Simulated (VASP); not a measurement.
# CaSi2O5 (a cell with a defect) in VASP: further runs, part 2 of 2

VASP 6.6.1. Earlier steps stand in the parts before.

**4. Single point, PBE**

Contents of INCAR:

```
ALGO = Fast
EDIFF = 1E-7
ENCUT = 520
GGA = PE
ISIF = 2
ISMEAR = 0
LASPH = T
LCHARG = F
LREAL = Auto
LWAVE = F
NBANDS = 62
NELM = 100
PREC = Accurate
SIGMA = 0.1
```

Contents of KPOINTS:

```
k-points
0
Gamma
  3 3 3
```

Contents of POSCAR:

```
CaSi2O5
1.0
   -6.5931310000      0.0101300000     -0.0387170000
   -1.2336560000     -4.2168140000      2.8653220000
   -1.2466480000      4.2468010000      2.9029250000
Ca Si O
2 4 10
Direct
    0.7183005206      0.8635659906      0.6344238345
    0.2562116264      0.0407277922      0.3681192268
    0.5487609235      0.5457195583      0.0045940286
    0.9702836463      0.5489590091      0.9924679922
    0.7344728637      0.2338356434      0.3089704944
    0.2628423197      0.4056759056      0.0290167224
    0.0949470759      0.9859309859      0.9287616186
    0.7955624011      0.5074002169      0.8103422532
    0.0129993647      0.1348620908      0.8074693561
    0.5392634772      0.6888846222      0.3531346489
    0.8941438069      0.8933029416      0.2554764572
    0.5642232620      0.2955317527      0.6102136291
    0.6287422935      0.1975174882      0.0489825989
    0.8949182976      0.4217881602      0.2722580353
    0.3987122435      0.8513897428      0.9198602035
    0.1779044927      0.5111719486      0.6461423214
```

Potentials or basis: VASP PAW PBE potentials, release 64 (Ca_sv, Si, O).

The run is started by

```console
$ cat potpaw_PBE.64/Ca_sv/POTCAR potpaw_PBE.64/Si/POTCAR potpaw_PBE.64/O/POTCAR > POTCAR
$ mpirun -np 1 vasp_std > vasp.out
```

OUTCAR:

```text
EDIFF = 1E-7
   ENCUT = 520
   GGA = PE
   ISIF = 2
   ISMEAR = 0
   LASPH = T
   LREAL = Auto
   NELM = 100
   PREC = Accurate

 ion  position               nearest neighbor table
   1  0.718  0.864  0.634-  11 2.14  13 2.22  10 2.23  12 2.31  15 2.31   8 2.33  14 2.35   5 2.95
                             3 3.10   4 3.14
   2  0.256  0.041  0.368-  15 2.16  10 2.27   9 2.33  16 2.34   3 2.69   6 2.98
   3  0.549  0.546  0.005-   8 1.64  10 1.76  13 1.88  15 1.91  12 2.08   6 2.17   2 2.69   4 2.77
                             5 2.88   1 3.10
   4  0.970  0.549  0.992-   8 1.68  11 1.80  14 1.81  16 1.94   6 1.98   9 2.03   3 2.77   5 3.09
                             1 3.14
   5  0.734  0.234  0.309-  12 1.61  14 1.62  13 1.67  11 1.75  10 2.35   7 2.49   3 2.88   1 2.95
                             4 3.09
   6  0.263  0.406  0.029-   4 1.98   3 2.17  16 2.40  12 2.42  14 2.44  13 2.45   2 2.98
   7  0.095  0.986  0.929-   9 1.25  15 1.95   5 2.49
   8  0.796  0.507  0.810-   3 1.64   4 1.68   1 2.33
   9  0.013  0.135  0.807-   7 1.25   4 2.03   2 2.33
  10  0.539  0.689  0.353-   3 1.76   1 2.23   2 2.27   5 2.35
  11  0.894  0.893  0.255-   5 1.75   4 1.80   1 2.14
  12  0.564  0.296  0.610-   5 1.61   3 2.08   1 2.31   6 2.42
  13  0.629  0.198  0.049-   5 1.67   3 1.88   1 2.22   6 2.45
  14  0.895  0.422  0.272-   5 1.62   4 1.81   1 2.35   6 2.44
  15  0.399  0.851  0.920-   3 1.91   7 1.95   2 2.16   1 2.31
  16  0.178  0.511  0.646-   4 1.94   2 2.34   6 2.40

  LATTYP: Found a triclinic cell.
 ALAT       =     5.2930542719
 B/A-ratio  =     1.5990216744
 C/A-ratio  =     1.2456423308
 COS(alpha) =     0.0030453091
 COS(beta)  =     0.2335330862
 COS(gamma) =     0.8051239915

  Lattice vectors:

 A1 = (  -1.2466480000,   4.2468010000,   2.9029250000)
 A2 = (  -0.0129920000,   8.4636150000,   0.0376030000)
 A3 = (  -6.5931310000,   0.0101300000,  -0.0387170000)

Analysis of symmetry for initial positions (statically):
=====================================================================
 Subroutine PRICEL returns:
[... 166 lines left out ...]
   LHFCALC =     F    Hartree Fock is set to
   AEXX    =    0.0000 exact exchange contribution
   IVDW    =     0    specifies the selected vdW correction
   LEPSILON=     F    determine dielectric tensor
   LRPA    =     F    only Hartree local field effects (RPA)
 non-spin polarized calculation
 RMM-DIIS sequential band-by-band and
 Gauss-broadening in eV      SIGMA  =   0.10
  energy-cutoff  :      520.00
  volume of cell :      161.34
 maximum number of plane-waves:      4353
 NGX is ok and might be reduce to    50
   NGX = 25   NGY = 19   NGZ = 19

 number of electron      96.0000001 magnetization

 Free energy of the ion-electron system (eV)
  ---------------------------------------------------
  ext. energy  EPLUGINS =         0.00000000
  ---------------------------------------------------
  free energy    TOTEN  =       -96.61044806 eV

  energy without entropy =      -96.56887119  energy(sigma->0) =      -96.58965963

 E-fermi :   6.2563     XC(G=0): -11.2188

 val. band max:        6.2499655594   @ k =   0.0000   0.0000   0.3333
 cond. band min:       6.2643866020   @ k =  -0.3333  -0.3333   0.3333
 fundamental gap:      0.0144210426
 Fermi energy:         6.2563307829

 k-point     1 :       0.0000    0.0000    0.0000
  band No.  band energies     occupation
      1     -33.0569      2.00000
      2     -32.1016      2.00000
      3     -20.1907      2.00000
      4     -15.2841      2.00000
      5     -14.8296      2.00000
      6     -14.6169      2.00000
[... 871 lines left out ...]
     59      13.0006      0.00000
     60      13.3835      0.00000
 [bands above 60 left out]

------------------------ aborting loop because EDIFF is reached ----------------------------------------

  FORCE on cell =-STRESS in cart. coord.  units (eV):
  Direction    XX          YY          ZZ          XY          YZ          ZX
  --------------------------------------------------------------------------------------
  -------------------------------------------------------------------------------------
  Total       45.8854064     15.3505546     17.9530017     -0.3227685     -3.3083069      7.5329086
  in kB      455.6572108    152.4360677    178.2792251     -3.2051978    -32.8525778     74.8042659
  external PRESSURE =     262.1241679 kB  Pullay stress =       0.0000000 kB

 VOLUME and BASIS-vectors are now :
 -----------------------------------------------------------------------------
  energy-cutoff  :      520.00
  volume of cell :      161.34
      direct lattice vectors                 reciprocal lattice vectors
    -6.593131000  0.010130000 -0.038717000    -0.151290899  0.000056792 -0.065054275
    -1.233656000 -4.216814000  2.865322000    -0.001201363 -0.118925352  0.173464567
    -1.246648000  4.246801000  2.902925000    -0.000832002  0.117385612  0.172394896

 POSITION                                       TOTAL-FORCE (eV/Angst)
 -----------------------------------------------------------------------------------
     -6.59210     -0.93995      4.28827         0.179246      1.357699     -0.070420
     -2.19840      1.39418      1.17540         0.283115      0.257829      1.755236
     -4.29701     -2.27613      1.55575        -0.432043      0.348285      0.421531
     -8.31169      1.90979      4.41644         4.478319     -3.202605     -0.705976
     -5.51613      0.33353      1.53850         1.489139     -0.122282      0.016061
     -2.26959     -1.58477      1.23645        -4.726781      0.987579     -1.939004
[... 8 lines left out ...]
     -4.82583      0.32035      5.09435        -2.132585      0.971945      0.009502
     -2.60907      0.59032      3.33349         1.525852      2.268290      0.859863
 -----------------------------------------------------------------------------------
    total drift:                                0.018695      0.008552      0.001925

  FREE ENERGIE OF THE ION-ELECTRON SYSTEM (eV)
  ---------------------------------------------------
  free  energy   TOTEN  =       -96.6104480567 eV

  energy  without entropy=      -96.5688711933  energy(sigma->0) =      -96.58965963
```

OSZICAR:

```text
N       E                     dE             d eps       ncg     rms          rms(c)
DAV:   1     0.798482034736E+03    0.79848E+03   -0.50476E+04  1736   0.153E+03
DAV:   2    -0.363831224538E+02   -0.83487E+03   -0.79242E+03  2068   0.397E+02
DAV:   3    -0.107268731526E+03   -0.70886E+02   -0.69556E+02  2248   0.118E+02
[... 18 lines left out ...]
RMM:  22    -0.966104464554E+02   -0.17253E-05   -0.15410E-05  3245   0.113E-02    0.177E-03
RMM:  23    -0.966104474921E+02   -0.10366E-05   -0.71971E-06  3143   0.776E-03    0.502E-04
RMM:  24    -0.966104477960E+02   -0.30389E-06   -0.30079E-06  2689   0.552E-03    0.697E-04
RMM:  25    -0.966104481156E+02   -0.31966E-06   -0.13752E-06  2519   0.445E-03    0.108E-03
RMM:  26    -0.966104479751E+02    0.14050E-06   -0.80764E-07  2380   0.391E-03    0.117E-03
RMM:  27    -0.966104480567E+02   -0.81624E-07   -0.91456E-07  2385   0.342E-03
   1 F= -.96610448E+02 E0= -.96589660E+02  d E =-.415769E-01
```

Wall time 4.4 min (1 thread of Intel Xeon 6975P-C (Granite Rapids), shared host); peak memory 0.32 GiB.

What came out:

- Free energy: -96.6104 eV
- Pressure: 26.2 GPa
- Largest force: 5.551 eV/Å
- Band gap on the k mesh: none (metal or under the smearing width)

Forces in eV/Å, atoms in the order of the input:
```
Ca   0.179  1.358 -0.070
Ca   0.283  0.258  1.755
Si  -0.432  0.348  0.422
Si   4.478 -3.203 -0.706
Si   1.489 -0.122  0.016
Si  -4.727  0.988 -1.939
O   -1.203  2.473 -0.547
O   -0.406 -0.859  2.735
O    0.078 -3.115 -2.002
O    2.173 -2.840 -0.955
O    0.038 -1.145 -0.979
O    0.054  1.074 -0.329
O   -0.472  0.951  0.563
O   -0.927  0.595  1.169
O   -2.133  0.972  0.010
O    1.526  2.268  0.860
```

Caveat: the k mesh is coarse (spacing up to 0.44 Å⁻¹), so the values aren't converged; the standard files for N, O and F lose accuracy on very short bonds; so large a pressure means that the cell lies far from this level's equilibrium, or that cutoff or potentials fall short.

**5. Molecular dynamics, PBE**

Contents of INCAR:

```
SYSTEM = CaSi2O5
PREC = Accurate ; ENCUT = 520
EDIFF = 1E-5 ; ISMEAR = 0
SIGMA = 0.1 ; LREAL = Auto
LASPH = .TRUE. ; NELM = 100
ALGO = Fast ; ISIF = 2
LWAVE = .FALSE. ; LCHARG = .FALSE.
GGA = PE ; NBANDS = 62
IBRION = 0 ; NSW = 40
POTIM = 1.0 ; TEBEG = 100.0
TEEND = 100.0 ; ISYM = 0
NELMIN = 4 ; RANDOM_SEED = 42063 0 0
MDALGO = 3 ; LANGEVIN_GAMMA = 10 10 10
```

Contents of KPOINTS:

```
Automatic mesh
0
G
  3 3 3
  0 0 0
```

Contents of POSCAR:

```
CaSi2O5
1.0
   -6.5931310000      0.0101300000     -0.0387170000
   -1.2336560000     -4.2168140000      2.8653220000
   -1.2466480000      4.2468010000      2.9029250000
Ca Si O
2 4 10
Direct
    0.7576750000      0.8303330000      0.6405170000
    0.2285910000      0.1789250000      0.3235230000
    0.5101860000      0.4937100000      0.0021840000
    0.9900980000      0.5168270000      0.9920640000
    0.7505460000      0.1844880000      0.3224910000
    0.2612260000      0.4257980000      0.0633080000
    0.2406990000      0.8127540000      0.6874240000
    0.7577830000      0.5355420000      0.9385340000
    0.0935680000      0.1221520000      0.7591710000
    0.4045250000      0.7477510000      0.3739930000
    0.9214130000      0.8825490000      0.2540480000
    0.5706430000      0.2856380000      0.6405720000
    0.6119960000      0.1933130000      0.0917650000
    0.9033800000      0.3957050000      0.2853670000
    0.4000420000      0.8153940000      0.8941500000
    0.1079160000      0.5932120000      0.6826140000
```

The run is started by

```console
$ cat potpaw_PBE.64/Ca_sv/POTCAR potpaw_PBE.64/Si/POTCAR potpaw_PBE.64/O/POTCAR > POTCAR
$ mpirun -np 1 vasp_std > vasp.out
```

Run time: 40 min. Hardware: 1 thread of Intel Xeon 6975P-C (Granite Rapids), shared host; peak memory 0.49 GiB.

The path:
| step | potential energy change (eV) | largest force (eV/Å) | pressure (GPa) | volume (Å³) | temperature (K) |
| --- | --- | --- | --- | --- | --- |
| 1 | 0.0000 | 18.6755 | 41.52 | 161.34 | 124 |
| 2 | -0.2338 | 17.6248 | 41.22 | 161.34 | 242 |
| 3 | -0.6582 | 15.8602 | 40.69 | 161.34 | 448 |
| 4 | -1.2212 | 13.6092 | 40.03 | 161.34 | 724 |
| 5 | -1.8661 | 11.0138 | 39.27 | 161.34 | 1037 |
| 6 | -2.5354 | 8.2579 | 38.63 | 161.34 | 1346 |
| 7 | -3.1833 | 8.0272 | 38.12 | 161.34 | 1635 |
| 8 | -3.7822 | 7.7383 | 37.78 | 161.34 | 1906 |
| 9 | -4.3194 | 7.3965 | 37.66 | 161.34 | 2156 |
| 10 | -4.7838 | 7.0155 | 37.85 | 161.34 | 2359 |
| 11 | -5.1653 | 6.5860 | 38.23 | 161.34 | 2514 |
| 12 | -5.4628 | 6.1714 | 38.89 | 161.34 | 2624 |
| 13 | -5.6796 | 7.3014 | 39.75 | 161.34 | 2705 |
| 14 | -5.8194 | 8.0671 | 40.79 | 161.34 | 2753 |
| 15 | -5.8912 | 8.4950 | 41.95 | 161.34 | 2736 |
| 16 | -5.9120 | 8.8132 | 43.18 | 161.34 | 2700 |
| 17 | -5.9041 | 9.4224 | 44.35 | 161.34 | 2661 |
| 18 | -5.8811 | 9.3760 | 45.42 | 161.34 | 2595 |
| 19 | -5.8698 | 8.6826 | 46.20 | 161.34 | 2532 |
| 20 | -5.8799 | 8.8016 | 46.72 | 161.34 | 2486 |
| 21 | -5.9172 | 9.6240 | 46.92 | 161.34 | 2439 |
| 22 | -5.9908 | 9.8383 | 46.77 | 161.34 | 2400 |
| 23 | -6.0857 | 9.5057 | 46.31 | 161.34 | 2368 |
| 24 | -6.1914 | 8.7209 | 45.60 | 161.34 | 2339 |
| 25 | -6.2860 | 7.6947 | 44.74 | 161.34 | 2340 |
| 26 | -6.3580 | 6.6072 | 43.77 | 161.34 | 2344 |
| 27 | -6.4030 | 6.2509 | 42.76 | 161.34 | 2324 |
| 28 | -6.4309 | 7.0348 | 41.71 | 161.34 | 2301 |
| 29 | -6.4555 | 7.5671 | 40.66 | 161.34 | 2280 |
| 30 | -6.4908 | 7.8286 | 39.60 | 161.34 | 2264 |
| 31 | -6.5481 | 7.8344 | 38.54 | 161.34 | 2256 |
| 32 | -6.6266 | 7.5976 | 37.50 | 161.34 | 2253 |
| 33 | -6.7232 | 7.1636 | 36.40 | 161.34 | 2263 |
| 34 | -6.8404 | 6.5630 | 35.40 | 161.34 | 2301 |
| 35 | -6.9722 | 5.8532 | 34.37 | 161.34 | 2330 |
| 36 | -7.1080 | 5.0811 | 33.37 | 161.34 | 2355 |
| 37 | -7.2404 | 4.9718 | 32.38 | 161.34 | 2406 |
| 38 | -7.3620 | 5.0471 | 31.50 | 161.34 | 2455 |
| 39 | -7.4642 | 5.0310 | 30.66 | 161.34 | 2462 |
| 40 | -7.5449 | 4.9196 | 29.91 | 161.34 | 2455 |

Caveat: the k mesh is coarse (spacing up to 0.44 Å⁻¹), so the values aren't converged.
